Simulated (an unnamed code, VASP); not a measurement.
# Ti9Al44O84 (glassy 29TiO2-71Al2O3 (mol %)) in two plane-wave programs, part 2 of 2

Wanted: the spread between two codes on one cell, functional and k mesh. Of the first pair: The structure shown is the start of the unnamed-code relaxation below; VASP solves that cell, so the two are compared at the walk's first step.

VASP 6.6.1 and the unnamed code.

So far. Step 3 (VASP: single point, LDA, start cell, pair 1): The run ends at a pressure of -4.81 GPa, with forces up to 0.33 eV/Å.

## 6. VASP: single point, LDA, relaxed atoms in a fixed cell, pair 2

Level of this step: LDA, no spin polarisation; plane waves and PAW (Ti_sv, Al, O) (VASP).

The same cell, functional (in two slightly different forms) and mesh now go to VASP, with its own data sets.

Input file INCAR:

```
SYSTEM = Ti9Al44O84
PREC = Accurate
ENCUT = 600
EDIFF = 1E-06
NELM = 120
ISMEAR = 0
SIGMA = 0.01
LREAL = Auto
ALGO = Normal
GGA = PW92
NBANDS = 467
LASPH = .TRUE.
LORBIT = 11
LWAVE = .FALSE.
LCHARG = .FALSE.
ISIF = 2
GGA_COMPAT = .FALSE.
EFERMI = MIDGAP
```

Input file POSCAR:

```
Ti9Al44O84
1.0
   11.4703800000      0.1099500000      0.0845400000
    0.1099500000     11.3239200000     -0.0061900000
    0.0845400000     -0.0061900000     11.7982700000
Ti Al O
9 44 84
Direct
    0.4448500000      0.7926500000      0.4081100000
    0.3448800000      0.5166800000      0.8290000000
    0.1464000000      0.7540400000      0.4471100000
    0.7953400000      0.4198600000      0.5573500000
    0.2579600000      0.3475200000      0.0614700000
    0.8266800000      0.7221600000      0.5182100000
    0.3423100000      0.1107700000      0.1752300000
    0.4566800000      0.5061800000      0.3386600000
    0.9982700000      0.9543200000      0.2028400000
    0.4316500000      0.6368300000      0.0709300000
    0.9881100000      0.1724300000      0.6181300000
    0.8116600000      0.5832500000      0.1970400000
    0.9190400000      0.5305900000      0.7763700000
    0.7304100000      0.0595000000      0.1600400000
    0.7260200000      0.7452600000      0.7902700000
    0.1479000000      0.7328600000      0.9204400000
    0.6050200000      0.4686500000      0.1267100000
    0.7396500000      0.5148900000      0.9366200000
    0.2096500000      0.5745200000      0.2222600000
    0.7453000000      0.9676600000      0.9340700000
    0.6626800000      0.7605100000      0.0513400000
    0.6093200000      0.1361600000      0.6102300000
    0.5041300000      0.9602000000      0.0515600000
    0.6504300000      0.9809800000      0.4224400000
    0.4392400000      0.7837100000      0.8876300000
    0.3533400000      0.7429000000      0.6465900000
    0.2420800000      0.9276600000      0.8242000000
    0.5193000000      0.3012200000      0.4663800000
    0.0023300000      0.5343200000      0.0559000000
    0.1523000000      0.0447200000      0.4002300000
[... 101 atom lines left out ...]
    0.4154600000      0.6333500000      0.9211300000
    0.0081000000      0.6091100000      0.6938700000
    0.1518600000      0.3644800000      0.5073300000
    0.5724600000      0.7723800000      0.7799400000
    0.3112800000      0.0723500000      0.8559600000
    0.3668600000      0.2926400000      0.1640800000
```

Input file KPOINTS:

```
Automatic mesh
0
Gamma
1 1 1
0 0 0
```

The projector-augmented-wave data sets are Ti_sv, Al and O (LDA family, release 64).

Command:

```
$ export OMP_NUM_THREADS=3
$ mpirun -np 1 vasp_gam
```

The log of the run:

```text
[banner, memory and clock lines left out]
running    1 mpi-ranks, on    1 nodes
[...]
Offloading initialized ...    1 GPUs detected
[...]
[... a notice as in an earlier step ...]

 LDA part: xc-table for (Slater(with rela. corr.)+PW92), standard interpolation
 POSCAR, INCAR and KPOINTS ok, starting setup
[...]
entering main loop
       N       E                     dE             d eps       ncg     rms          rms(c)
DAV:   1     0.958830788282E+04    0.95883E+04   -0.45830E+05   942   0.187E+03
DAV:   2     0.117174167948E+03   -0.94711E+04   -0.88955E+04  1070   0.480E+02
DAV:   3    -0.125258822782E+04   -0.13698E+04   -0.13473E+04  1041   0.193E+02
DAV:   4    -0.133935611122E+04   -0.86768E+02   -0.86338E+02  1300   0.493E+01
[...]
DAV:  18    -0.114647485357E+04    0.46195E-05   -0.29504E-05  1372   0.159E-02    0.116E-02
DAV:  19    -0.114647485192E+04    0.16471E-05   -0.13618E-05  1324   0.101E-02    0.682E-03
DAV:  20    -0.114647485103E+04    0.89839E-06   -0.28255E-06   820   0.509E-03
   1 F= -.11464749E+04 E0= -.11464749E+04  d E =0.000000E+00
```

Parts of OUTCAR (step 6):

```text
  Total      -22.3779784    -20.7280426    -23.3403209      3.3805296     -2.1533207     -0.5937303
  in kB      -23.3992545    -21.6740197    -24.4055160      3.5348087     -2.2515929     -0.6208267
  external PRESSURE =     -23.1595967 kB  Pullay stress =       0.0000000 kB

 POSITION                                       TOTAL-FORCE (eV/Angst)
 -----------------------------------------------------------------------------------
      5.22425      9.02229      4.84769         0.089587      0.059666     -0.142108
      4.08280      5.88363      9.80672        -0.069931      0.039415     -0.030319
[...]
10.76585      5.45714      5.34770        -0.023499      0.049313      0.005536
      5.49699      5.24655      5.85354        -0.010454     -0.005470      0.016929
     11.11355      6.30840      2.55912         0.067684     -0.024853     -0.001257
      5.77248      1.41215      0.81374        -0.006337      0.019100      0.017589
      1.38137     10.20560      5.02696        -0.055795      0.141480     -0.019024
     10.74370      9.65113      3.27870        -0.061607     -0.154850      0.098703
      8.19809      0.32058      6.68772        -0.001882     -0.004959     -0.046489
      9.01626      6.71759      6.67387        -0.075925     -0.122713      0.058493
     10.13493      0.45005      1.45870        -0.023958      0.030158     -0.042926
      8.13780     11.10957      9.35123         0.008692      0.006375      0.017331
      8.08588      4.31179     10.39112        -0.048450      0.004130      0.022314
[...]
-----------------------------------------------------------------------------------
    total drift:                               -0.000620      0.041875     -0.015801

  FREE ENERGIE OF THE ION-ELECTRON SYSTEM (eV)
  ---------------------------------------------------
  free  energy   TOTEN  =     -1146.4748510266 eV

  energy  without entropy=    -1146.4748510266  energy(sigma->0) =    -1146.47485103

[... 1 part as in an earlier step ...]

[... 2 further parts left out ...]
[key lines of the parts left out:]
E-fermi :   4.7464
```

The run ends at a pressure of -2.32 GPa, with forces up to 0.19 eV/Å.

## 7. Side by side

What differs besides the data sets and the points named for the pairs above, as far as they apply: the cutoff is 420 eV in the unnamed code and 600 eV in VASP (PREC = Accurate, projectors in real space). Total energies have different zeros and are not compared.

Compared:

```csv
quantity,unnamed code,VASP,difference
pressure (GPa),-2.79,-2.32,-0.47
gap on the k mesh (eV),2.826,2.801,+0.025
```

Forces on 7 of the 137 atoms, those with the largest forces and the largest differences (eV/Å; atoms numbered as in POSCAR):

```csv
atom,"unnamed code x, y, z","VASP x, y, z"
Ti1,"0.007, 0.031, 0.011","0.090, 0.060, -0.142"
Ti3,"-0.003, 0.012, -0.003","-0.018, -0.157, 0.054"
Ti6,"-0.006, 0.001, -0.002","0.003, 0.161, -0.002"
Ti9,"0.008, 0.005, 0.001","0.040, 0.116, -0.074"
O77,"0.001, -0.005, 0.003","-0.056, 0.141, -0.019"
O78,"-0.002, -0.002, 0.004","-0.062, -0.155, 0.099"
O80,"0.002, -0.003, -0.001","-0.076, -0.123, 0.058"
```

The forces differ by 38 meV/Å r.m.s., where the r.m.s. force is 0.005 eV/Å in the unnamed code and 0.038 eV/Å in VASP: the atoms lie near their places of rest in the unnamed code, so a percentage would say little (all taken over all components). A gap on the mesh is an upper bound, since the band edges may lie between its points.

## 8. Results

| Item | Value |
| --- | --- |
| r.m.s. force difference (single point, LDA, start cell, pair 1) | 35 meV/Å |
| r.m.s. force difference (single point, LDA, relaxed atoms in a fixed cell, pair 2) | 38 meV/Å |

The r.m.s. force difference is 38 meV/Å (single point, LDA, relaxed atoms in a fixed cell, pair 2), beyond the 12 meV/Å picked in this series as the mark of a large difference. What causes the difference of the single point, LDA, start cell, pair 1 pair stays open here. What causes the difference of the single point, LDA, relaxed atoms in a fixed cell, pair 2 pair stays open here. Such differences can come from data sets, numerical settings and the points named under the comparisons, not from the functional's error against experiment.

[Lines on the potential files, build, host, timing and source positions are cut from VASP's logs without a mark.]

[Logs are printed without paths, hosts, clocks, repeated set-up lines and the standing remarks that a program may print on its own settings, such as how far it seeks lower states.]

[Hosts, paths, dates, database ids (printed as entryN), source tags and the programs' standing remarks are cut or masked in the printed files.]

[VASP runs that did not converge can be left out without a line of their own.]
